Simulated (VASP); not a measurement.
Level of theory: optB88-vdW, VASP's PBE PAW potentials (set 64) (plane waves; VASP).

VASP ran on this input.

KPOINTS:
```
Automatic mesh
0
Gamma
 6 6 6
0 0 0
```

### INCAR
```
ENCUT  =  520
PREC  =  Accurate
LASPH  =  .True.   # aspherical one-centre terms
ISIF  =  2   # forces and stress, cell fixed
AGGAC  =  0.0
LCHARG  =  .False.
LMAXMIX  =  4   # l cut-off of mixed one-centre charges
SYSTEM  =  SrCl2
GGA  =  BO
NELM  =  100   # most electronic steps
SIGMA  =  0.05   # width (eV)
ALGO  =  Normal
LREAL  =  .False.
PARAM2  =  0.22
LWAVE  =  .False.
ISMEAR  =  0
PARAM1  =  0.1833333333
LUSE_VDW  =  .True.
EDIFF  =  1E-7
```

### POSCAR
```
SrCl2
1.0
  0.0000000000   3.4506886608   3.4506886608
  3.4506886608   0.0000000000   3.4506886608
  3.4506886608   3.4506886608   0.0000000000
Sr Cl
1 2
direct
  0.0000000000   0.0000000000   0.0000000000
  0.2500000000   0.2500000000   0.2500000000
  0.7500000000   0.7500000000   0.7500000000
```

POTCAR, in this order: Sr_sv Cl (PBE.64 set). Program: vasp_std.

The resulting files:

File OSZICAR:
```
       N       E                     dE             d eps       ncg     rms          rms(c)
DAV:   1     0.156337082065E+03    0.15634E+03   -0.11783E+04   512   0.136E+03
DAV:   2     0.146556233314E+01   -0.15487E+03   -0.15147E+03   656   0.250E+02
DAV:   3    -0.755874887744E+01   -0.90243E+01   -0.90169E+01   736   0.647E+01
DAV:   4    -0.781697268764E+01   -0.25822E+00   -0.25819E+00   920   0.875E+00
DAV:   5    -0.781803743651E+01   -0.10647E-02   -0.10647E-02   736   0.614E-01    0.146E+01
DAV:   6    -0.746095180558E+01    0.35709E+00   -0.91846E-01   656   0.533E+00    0.948E+00
DAV:   7    -0.744616237455E+01    0.14789E-01   -0.49362E-01   728   0.414E+00    0.213E+00
DAV:   8    -0.744148858263E+01    0.46738E-02   -0.72256E-02   664   0.156E+00    0.320E-01
DAV:   9    -0.744176504101E+01   -0.27646E-03   -0.24451E-03   696   0.315E-01    0.125E-01
DAV:  10    -0.744197671536E+01   -0.21167E-03   -0.33699E-04   624   0.156E-01    0.184E-02
DAV:  11    -0.744198525906E+01   -0.85437E-05   -0.33739E-05   848   0.385E-02    0.252E-02
DAV:  12    -0.744198566260E+01   -0.40354E-06   -0.22660E-06   640   0.944E-03    0.109E-02
DAV:  13    -0.744198587432E+01   -0.21172E-06   -0.18918E-06   696   0.775E-03    0.122E-03
DAV:  14    -0.744198587425E+01    0.74579E-10   -0.52944E-08   512   0.184E-03
   1 F= -.74419859E+01 E0= -.74419859E+01  d E =-.207983E-11
```

**OUTCAR**
```
------------------------ aborting loop because EDIFF is reached ----------------------------------------
  FORCE on cell =-STRESS in cart. coord.  units (eV):
  Direction    XX          YY          ZZ          XY          YZ          ZX
  --------------------------------------------------------------------------------------
  Total        0.6298129      0.6298129      0.6298129     -0.0000000      0.0000000      0.0000000
  in kB       12.2793333     12.2793333     12.2793333     -0.0000000      0.0000000      0.0000000
  external PRESSURE =      12.2793333 kB  Pullay stress =       0.0000000 kB
  volume of cell :       82.18
      direct lattice vectors                 reciprocal lattice vectors
     0.000000000  3.450688661  3.450688661    -0.144898613  0.144898613  0.144898613
     3.450688661  0.000000000  3.450688661     0.144898613 -0.144898613  0.144898613
     3.450688661  3.450688661  0.000000000     0.144898613  0.144898613 -0.144898613
 POSITION                                       TOTAL-FORCE (eV/Angst)
 -----------------------------------------------------------------------------------
      0.00000      0.00000      0.00000        -0.000000     -0.000000     -0.000000
      1.72534      1.72534      1.72534        -0.000000     -0.000000     -0.000000
      5.17603      5.17603      5.17603         0.000000      0.000000      0.000000
 -----------------------------------------------------------------------------------
    total drift:                                0.000000      0.000000      0.000000
  FREE ENERGIE OF THE ION-ELECTRON SYSTEM (eV)
  ---------------------------------------------------
  free  energy   TOTEN  =        -7.4419858742 eV

  energy  without entropy=       -7.4419858742  energy(sigma->0) =       -7.44198587
```
(Selected blocks of OUTCAR.)

The compound is SrCl2 in the fluorite structure. This cell is one point of a volume scan, at 0.97 of the reference volume.
